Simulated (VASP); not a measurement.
Computed with PBEsol GGA, VASP's PBE PAW potentials (set 64) (plane waves; VASP 6.6.1).

VASP ran on this input.

File KPOINTS:
```
Automatic mesh
0
Gamma
5 5 5
0 0 0
```

INCAR:
```
! general
SYSTEM   =  Te3As2
PREC     =  Accurate
ENCUT    =  400
LREAL    =  .False.   ! projection in real space or not
LASPH    =  .True.

! electronic loop
EDIFF    =  1E-6   ! SCF stop (eV)
NELM     =  100
ALGO     =  Normal   ! blocked Davidson
LMAXMIX  =  4   ! l cut-off of mixed one-centre charges

! smearing
ISMEAR   =  1   ! Methfessel-Paxton
SIGMA    =  0.1   ! width (eV)

! functional
GGA      =  PS   ! PBEsol

! ions
IBRION   =  2   ! conjugate gradients
NSW      =  60   ! most ionic steps
ISIF     =  3
EDIFFG   =  -0.02

! output
LWAVE    =  .False.
LCHARG   =  .False.
```

**POSCAR**
```
Te3As2
1
    3.6085034941     2.0833701451     6.5042206151
   -3.6085034941     2.0833701451     6.5042206151
    0.0000000000    -4.1667412432     6.5042206062
As Te
4 6
Direct
  0.3449546931   0.3449546931   0.3449546931
  0.1550453069   0.1550453069   0.1550453069
  0.6550453069   0.6550453069   0.6550453069
  0.8449546931   0.8449546931   0.8449546931
  0.5552789254   0.9447210746   0.2500000000
  0.2500000000   0.5552789254   0.9447210746
  0.9447210746   0.2500000000   0.5552789254
  0.4447210746   0.0552789254   0.7500000000
  0.7500000000   0.4447210746   0.0552789254
  0.0552789254   0.7500000000   0.4447210746
```

POTCAR, in this order: As Te (PBE.64 set). Program: vasp_std.

Output

**OUTCAR**
```
 ion  position               nearest neighbor table
   1  0.345  0.345  0.345-   9 2.88  10 2.88   8 2.88   7 2.88   5 2.88   6 2.88
   2  0.155  0.155  0.155-  10 2.88   9 2.88   8 2.88   6 2.88   5 2.88   7 2.88
   3  0.655  0.655  0.655-   6 2.88   7 2.88   5 2.88  10 2.88   8 2.88   9 2.88
   4  0.845  0.845  0.845-   7 2.88   6 2.88   5 2.88   9 2.88   8 2.88  10 2.88
   5  0.555  0.945  0.250-   3 2.88   4 2.88   1 2.88   2 2.88
   6  0.250  0.555  0.945-   3 2.88   4 2.88   2 2.88   1 2.88
   7  0.945  0.250  0.555-   4 2.88   3 2.88   1 2.88   2 2.88
   8  0.445  0.055  0.750-   1 2.88   2 2.88   3 2.88   4 2.88
   9  0.750  0.445  0.055-   1 2.88   2 2.88   4 2.88   3 2.88
  10  0.055  0.750  0.445-   2 2.88   1 2.88   3 2.88   4 2.88
  LATTYP: Found a trigonal (rhomboedric) cell.
 ALAT       =     7.7244167701
 COS(alpha) =     0.5635315464
 Subroutine PRICEL returns:
 Original cell was already a primitive cell.
 Subroutine GETGRP returns: Found 12 space group operations
The static configuration has the point symmetry S_6 .
 The point group associated with its full space group is D_3d.
The dynamic configuration has the point symmetry S_6 .
 Subroutine INISYM returns: Found 12 space group operations
 Subroutine IBZKPT returns following result:
 Found     19 irreducible k-points:

 Following reciprocal coordinates:
            Coordinates               Weight
  0.000000  0.000000  0.000000      1.000000
  0.200000  0.000000 -0.000000      6.000000
  0.400000  0.000000 -0.000000      6.000000
  0.200000  0.200000 -0.000000      6.000000
  0.400000  0.200000 -0.000000     12.000000
 -0.400000  0.200000  0.000000     12.000000
 -0.200000  0.200000  0.000000      6.000000
  0.400000  0.400000 -0.000000      6.000000
 -0.400000  0.400000  0.000000      6.000000
  0.200000  0.200000  0.200000      2.000000
  0.400000  0.200000  0.200000      6.000000
 -0.400000  0.200000  0.200000      6.000000
 -0.200000  0.200000  0.200000      6.000000
  0.400000  0.400000  0.200000      6.000000
 -0.400000  0.400000  0.200000     12.000000
 -0.200000  0.400000  0.200000     12.000000
 -0.400000 -0.400000  0.200000      6.000000
  0.400000  0.400000  0.400000      2.000000
 -0.400000  0.400000  0.400000      6.000000
   k-points           NKPTS =     19   k-points in BZ     NKDIM =     19   number of bands    NBANDS=     34
   number of dos      NEDOS =    301   number of ions     NIONS =     10
   total plane-waves  NPLWV = 125000
   dimension x,y,z NGX =    50 NGY =   50 NGZ =   50
   dimension x,y,z NGXF=   100 NGYF=  100 NGZF=  100
   ions per type =               4   6
   PREC   = accura    normal or accurate (medium, high low for compatibility)
   ISTART =      0    job   : 0-new  1-cont  2-samecut
   ICHARG =      2    charge: 1-file 2-atom 10-const
   ISPIN  =      1    spin polarized calculation?
   LNONCOLLINEAR =      F non collinear calculations
   LSORBIT =      F    spin-orbit coupling
   INIWAV =      1    electr: 0-lowe 1-rand  2-diag
   ENCUT  =  400.0 eV  29.40 Ry    5.42 a.u.  12.60 12.60 12.60*2*pi/ulx,y,z
   NELM   =    100;   NELMIN=  2; NELMDL= -5     # of ELM steps
   EDIFF  = 0.1E-05   stopping-criterion for ELM
   LREAL  =      F    real-space projection
   NLSPLINE    = F    spline interpolate recip. space projectors
   LMAXMIX     =    4 max onsite mixed and CHGCAR
   VOSKOWN=      0    Vosko Wilk Nusair interpolation
   EDIFFG = -.2E-01   stopping-criterion for IOM
   NSW    =     60    number of steps for IOM
   NBLOCK =      1;   KBLOCK =     60    inner block; outer block
   IBRION =      2    ionic relax: 0-MD 1-quasi-New 2-CG
   NFREE  =      1    steps in history (QN), initial steepest desc. (CG)
   ISIF   =      3    stress and relaxation
   ISYM   =      2    0-nonsym 1-usesym 2-fastsym
   TEIN   =    0.0    initial temperature
   TEBEG  =    0.0;   TEEND  =   0.0 temperature during run
   SMASS  =  -3.00    Nose mass-parameter (am)
...
```

File OSZICAR:
```
...
DAV:   1     0.248846266820E+03    0.24885E+03   -0.18412E+04  1292   0.109E+03
DAV:   2    -0.161371313940E+02   -0.26498E+03   -0.25988E+03  1630   0.186E+02
DAV:   3    -0.398034198645E+02   -0.23666E+02   -0.23368E+02  1590   0.576E+01
DAV:   4    -0.405360744317E+02   -0.73265E+00   -0.72715E+00  1768   0.109E+01
DAV:   5    -0.405565228542E+02   -0.20448E-01   -0.20399E-01  1844   0.178E+00    0.138E+01
DAV:   6    -0.404757516115E+02    0.80771E-01   -0.18523E-01  1584   0.152E+00    0.908E+00
DAV:   7    -0.404628519463E+02    0.12900E-01   -0.88092E-02  1530   0.121E+00    0.733E-01
DAV:   8    -0.404621827095E+02    0.66924E-03   -0.41844E-03  1600   0.291E-01    0.234E-01
DAV:   9    -0.404622743458E+02   -0.91636E-04   -0.86787E-04  1702   0.107E-01    0.928E-02
DAV:  10    -0.404622841786E+02   -0.98328E-05   -0.89939E-05  1728   0.403E-02    0.295E-02
DAV:  11    -0.404622845948E+02   -0.41622E-06   -0.16300E-05  1534   0.203E-02    0.876E-03
DAV:  12    -0.404622849276E+02   -0.33277E-06   -0.14027E-06   928   0.553E-03
   1 F= -.40462285E+02 E0= -.40461582E+02  d E =-.404623E+02
       N       E                     dE             d eps       ncg     rms          rms(c)
DAV:   1    -0.404686290347E+02   -0.63444E-02   -0.14455E-01  1328   0.138E+00    0.503E-01
DAV:   2    -0.404657310982E+02    0.28979E-02   -0.80593E-03  1508   0.349E-01    0.228E-01
DAV:   3    -0.404646804413E+02    0.10507E-02   -0.10723E-03  1486   0.117E-01    0.860E-02
DAV:   4    -0.404642338049E+02    0.44664E-03   -0.79675E-04  1412   0.931E-02    0.797E-02
DAV:   5    -0.404642243199E+02    0.94850E-05   -0.56217E-05  1618   0.282E-02    0.664E-02
DAV:   6    -0.404642235170E+02    0.80287E-06   -0.29675E-06  1138   0.789E-03
   2 F= -.40464224E+02 E0= -.40463487E+02  d E =-.193859E-02
       N       E                     dE             d eps       ncg     rms          rms(c)
DAV:   1    -0.404642887896E+02   -0.64470E-04   -0.13282E-03  1332   0.132E-01    0.410E-02
DAV:   2    -0.404642610731E+02    0.27717E-04   -0.76769E-05  1522   0.339E-02    0.285E-02
DAV:   3    -0.404642511117E+02    0.99614E-05   -0.82790E-06  1478   0.105E-02    0.124E-02
DAV:   4    -0.404642446648E+02    0.64469E-05   -0.87901E-06  1386   0.978E-03    0.610E-03
DAV:   5    -0.404642443441E+02    0.32072E-06   -0.49800E-07   730   0.292E-03
   3 F= -.40464244E+02 E0= -.40463513E+02  d E =-.195942E-02
       N       E                     dE             d eps       ncg     rms          rms(c)
DAV:   1    -0.404655954672E+02   -0.13508E-02   -0.37537E-02  1296   0.773E-01    0.766E-02
DAV:   2    -0.404656773089E+02   -0.81842E-04   -0.20666E-03  1578   0.167E-01    0.399E-02
DAV:   3    -0.404656558183E+02    0.21491E-04   -0.60019E-05  1716   0.322E-02    0.176E-02
DAV:   4    -0.404656495938E+02    0.62245E-05   -0.13964E-05  1580   0.138E-02    0.591E-03
DAV:   5    -0.404656497861E+02   -0.19233E-06   -0.10172E-06   832   0.417E-03
   4 F= -.40465650E+02 E0= -.40464888E+02  d E =-.140544E-02
       N       E                     dE             d eps       ncg     rms          rms(c)
DAV:   1    -0.404686664761E+02   -0.30169E-02   -0.33783E-01  1292   0.232E+00    0.229E-01
DAV:   2    -0.404694015785E+02   -0.73510E-03   -0.18643E-02  1584   0.502E-01    0.121E-01
DAV:   3    -0.404692096352E+02    0.19194E-03   -0.54056E-04  1700   0.966E-02    0.525E-02
DAV:   4    -0.404691517926E+02    0.57843E-04   -0.12724E-04  1594   0.417E-02    0.173E-02
DAV:   5    -0.404691532657E+02   -0.14730E-05   -0.11258E-05  1600   0.127E-02    0.135E-02
DAV:   6    -0.404691537683E+02   -0.50266E-06   -0.59811E-07   858   0.387E-03
   5 F= -.40469154E+02 E0= -.40468309E+02  d E =-.490942E-02
       N       E                     dE             d eps       ncg     rms          rms(c)
DAV:   1    -0.404709228132E+02   -0.17695E-02   -0.13512E+00  1292   0.464E+00    0.466E-01
DAV:   2    -0.404739065236E+02   -0.29837E-02   -0.75041E-02  1576   0.101E+00    0.245E-01
DAV:   3    -0.404731495674E+02    0.75696E-03   -0.21909E-03  1708   0.194E-01    0.106E-01
DAV:   4    -0.404729110075E+02    0.23856E-03   -0.51373E-04  1578   0.838E-02    0.342E-02
DAV:   5    -0.404729164360E+02   -0.54285E-05   -0.47607E-05  1674   0.258E-02    0.267E-02
DAV:   6    -0.404729179662E+02   -0.15301E-05   -0.24002E-06  1034   0.752E-03    0.980E-03
DAV:   7    -0.404729183364E+02   -0.37022E-06   -0.48070E-07   768   0.380E-03
   6 F= -.40472918E+02 E0= -.40471994E+02  d E =-.867399E-02
       N       E                     dE             d eps       ncg     rms          rms(c)
DAV:   1    -0.404729275273E+02   -0.95611E-05   -0.18434E-01  1294   0.171E+00    0.173E-01
DAV:   2    -0.404733575605E+02   -0.43003E-03   -0.10244E-02  1570   0.372E-01    0.885E-02
DAV:   3    -0.404732559676E+02    0.10159E-03   -0.29423E-04  1706   0.712E-02    0.384E-02
DAV:   4    -0.404732246436E+02    0.31324E-04   -0.68572E-05  1576   0.306E-02    0.121E-02
DAV:   5    -0.404732254623E+02   -0.81871E-06   -0.59037E-06  1446   0.922E-03
   7 F= -.40473225E+02 E0= -.40472308E+02  d E =-.898112E-02
       N       E                     dE             d eps       ncg     rms          rms(c)
DAV:   1    -0.404739406681E+02   -0.71602E-03   -0.31490E-01  1294   0.227E+00    0.200E-01
DAV:   2    -0.404752757643E+02   -0.13351E-02   -0.15382E-02  1698   0.474E-01    0.706E-02
DAV:   3    -0.404752618649E+02    0.13899E-04   -0.26331E-04  1822   0.711E-02    0.516E-02
DAV:   4    -0.404752413492E+02    0.20516E-04   -0.34690E-05  1582   0.233E-02    0.174E-02
DAV:   5    -0.404752399811E+02    0.13681E-05   -0.90334E-06  1602   0.110E-02    0.607E-03
DAV:   6    -0.404752399298E+02    0.51314E-07   -0.70528E-07   772   0.371E-03
   8 F= -.40475240E+02 E0= -.40474324E+02  d E =-.201447E-02
       N       E                     dE             d eps       ncg     rms          rms(c)
DAV:   1    -0.404752218860E+02    0.18095E-04   -0.39133E-02  1292   0.799E-01    0.710E-02
DAV:   2    -0.404753881217E+02   -0.16624E-03   -0.19172E-03  1682   0.167E-01    0.242E-02
DAV:   3    -0.404753860474E+02    0.20743E-05   -0.32951E-05  1822   0.252E-02    0.177E-02
DAV:   4    -0.404753829648E+02    0.30826E-05   -0.41284E-06  1294   0.825E-03    0.595E-03
DAV:   5    -0.404753825326E+02    0.43219E-06   -0.12116E-06   790   0.453E-03
   9 F= -.40475383E+02 E0= -.40474468E+02  d E =-.215707E-02
       N       E                     dE             d eps       ncg     rms          rms(c)
DAV:   1    -0.404801418929E+02   -0.47589E-02   -0.28741E-01  1304   0.204E+00    0.474E-01
DAV:   2    -0.404769567155E+02    0.31852E-02   -0.12931E-02  1612   0.447E-01    0.238E-01
DAV:   3    -0.404755662172E+02    0.13905E-02   -0.14491E-03  1454   0.136E-01    0.906E-02
DAV:   4    -0.404750615990E+02    0.50462E-03   -0.94678E-04  1402   0.102E-01    0.989E-02
DAV:   5    -0.404750514561E+02    0.10143E-04   -0.65596E-05  1658   0.312E-02    0.602E-02
DAV:   6    -0.404750505040E+02    0.95205E-06   -0.53033E-06  1474   0.961E-03
  10 F= -.40475051E+02 E0= -.40474118E+02  d E =0.332029E-03
       N       E                     dE             d eps       ncg     rms          rms(c)
DAV:   1    -0.404774893154E+02   -0.24379E-02   -0.91466E-02  1304   0.115E+00    0.261E-01
DAV:   2    -0.404764653593E+02    0.10240E-02   -0.41278E-03  1612   0.253E-01    0.141E-01
DAV:   3    -0.404760177339E+02    0.44763E-03   -0.44165E-04  1476   0.757E-02    0.535E-02
DAV:   4    -0.404758360865E+02    0.18165E-03   -0.32615E-04  1392   0.595E-02    0.562E-02
DAV:   5    -0.404758325511E+02    0.35354E-05   -0.21144E-05  1668   0.178E-02    0.372E-02
DAV:   6    -0.404758330489E+02   -0.49780E-06   -0.14307E-06   792   0.554E-03
  11 F= -.40475833E+02 E0= -.40474910E+02  d E =-.450516E-03
```

**OUTCAR**
```
------------------------ aborting loop because EDIFF is reached ----------------------------------------
  FORCE on cell =-STRESS in cart. coord.  units (eV):
  Direction    XX          YY          ZZ          XY          YZ          ZX
  --------------------------------------------------------------------------------------
  Total       -0.0207464     -0.0207464      0.0476910      0.0000000     -0.0000000      0.0000000
  in kB       -0.1139037     -0.1139037      0.2618366      0.0000000     -0.0000000      0.0000000
  external PRESSURE =       0.0113431 kB  Pullay stress =       0.0000000 kB
  volume of cell :      291.82
      direct lattice vectors                 reciprocal lattice vectors
     3.578599257  2.066104925  6.578085947     0.139719472  0.080667075  0.050673306
    -3.578599257  2.066104925  6.578085947    -0.139719472  0.080667075  0.050673306
    -0.000000000 -4.132210805  6.578085941     0.000000000 -0.161334150  0.050673294
 POSITION                                       TOTAL-FORCE (eV/Angst)
 -----------------------------------------------------------------------------------
     -0.00000     -0.00000      6.74003         0.000000     -0.000000      0.001922
     -0.00000     -0.00000      3.12710         0.000000      0.000000     -0.001922
     -0.00000     -0.00000     12.99423         0.000000      0.000000     -0.001922
     -0.00000     -0.00000     16.60716         0.000000     -0.000000      0.001922
     -1.36402      2.06610     11.51165         0.001701     -0.000000     -0.000000
     -1.10729     -2.21433     11.51165        -0.000850      0.001473      0.000000
      2.47131      0.14823     11.51165        -0.000850     -0.001473     -0.000000
      1.36402     -2.06611      8.22261        -0.001701     -0.000000     -0.000000
      1.10729      2.21433      8.22261         0.000850     -0.001473     -0.000000
     -2.47131     -0.14823      8.22261         0.000850      0.001473      0.000000
 -----------------------------------------------------------------------------------
    total drift:                                0.000000     -0.000000     -0.000000
  FREE ENERGIE OF THE ION-ELECTRON SYSTEM (eV)
  ---------------------------------------------------
  free  energy   TOTEN  =       -40.4758330489 eV

  energy  without entropy=      -40.4730635412  energy(sigma->0) =      -40.47490988

 reached required accuracy - stopping structural energy minimisation
```
(Selected blocks of OUTCAR.)

File CONTCAR:
```
Te3As2
   1.00000000000000
     3.5785992567700156    2.0661049245993386    6.5780859468608455
    -3.5785992567700156    2.0661049245993386    6.5780859468608455
    -0.0000000000000000   -4.1322108053526421    6.5780859413923709
  As              Te
     4     6
Direct
     0.3415396412014675    0.3415396412014675    0.3415396411990995
     0.1584603587985325    0.1584603587985325    0.1584603588009006
     0.6584603587985328    0.6584603587985328    0.6584603588009007
     0.8415396412014672    0.8415396412014672    0.8415396411990993
     0.5594194315407839    0.9405805684592161    0.2500000000000000
     0.2500000000002468    0.5594194315410309    0.9405805684594690
     0.9405805684589691    0.2499999999997531    0.5594194315405310
     0.4405805684592161    0.0594194315407839    0.7500000000000000
     0.7499999999997531    0.4405805684589692    0.0594194315405309
     0.0594194315410308    0.7500000000002469    0.4405805684594691
```

### OUTCAR
```
 val. band max:        5.3632306143   @ k =   0.4000   0.4000  -0.0000

 cond. band min:       5.4237533637   @ k =   0.2000   0.0000  -0.0000


 Fermi energy:         5.4138317098

 k-point     1 :       0.0000    0.0000    0.0000
  band No.  band energies     occupation
      1      -8.7104      2.00000
      2      -6.4039      2.00000
      3      -6.2376      2.00000
      4      -5.8019      2.00000
      5      -5.7477      2.00000
      6      -5.7477      2.00000
      7      -5.5225      2.00000
      8      -5.3634      2.00000
      9      -5.3634      2.00000
     10      -1.9698      2.00000
     11      -0.4409      2.00000
     12      -0.4409      2.00000
     13      -0.0069      2.00000
     14       0.7738      2.00000
     15       0.7738      2.00000
     16       1.4918      2.00000
     17       2.1777      2.00000
     18       2.8334      2.00000
     19       2.8334      2.00000
     20       3.3772      2.00000
     21       3.3772      2.00000
     22       3.9466      2.00000
     23       4.3494      2.00000
     24       4.3494      2.00000
     25       4.4212      2.00000
     26       4.4212      2.00000
     27       4.8616      2.00000
     28       5.5637     -0.05542
     29       5.9666     -0.00000
     30       5.9666     -0.00000
     31       6.0751     -0.00000
     32       6.0751     -0.00000
     33       6.6925     -0.00000
     34       7.0060     -0.00000

 k-point     2 :       0.2000    0.0000   -0.0000
  band No.  band energies     occupation
      1      -8.5817      2.00000
      2      -6.9146      2.00000
      3      -6.3593      2.00000
      4      -6.0509      2.00000
      5      -5.7946      2.00000
      6      -5.4346      2.00000
      7      -5.2524      2.00000
      8      -5.2299      2.00000
      9      -5.1213      2.00000
     10      -2.3608      2.00000
     11      -0.1631      2.00000
     12      -0.1438      2.00000
     13      -0.0075      2.00000
     14       0.8831      2.00000
...
```

Unless said otherwise, spin-orbit coupling is left out, though it shifts the bands of the heavy elements here.

The structure was generated: Te3As2 was put into the corundum type (R-3c), which need not be its known phase. This run relaxes it. The result is a metal at this level: band 28 crosses the Fermi energy, so the printed "val. band max" and "cond. band min" are only the nearest levels below and above it on the mesh, not the edges of a gap. Symmetry was kept, so distortions that lower it aren't found. The start is the result of an earlier pass.
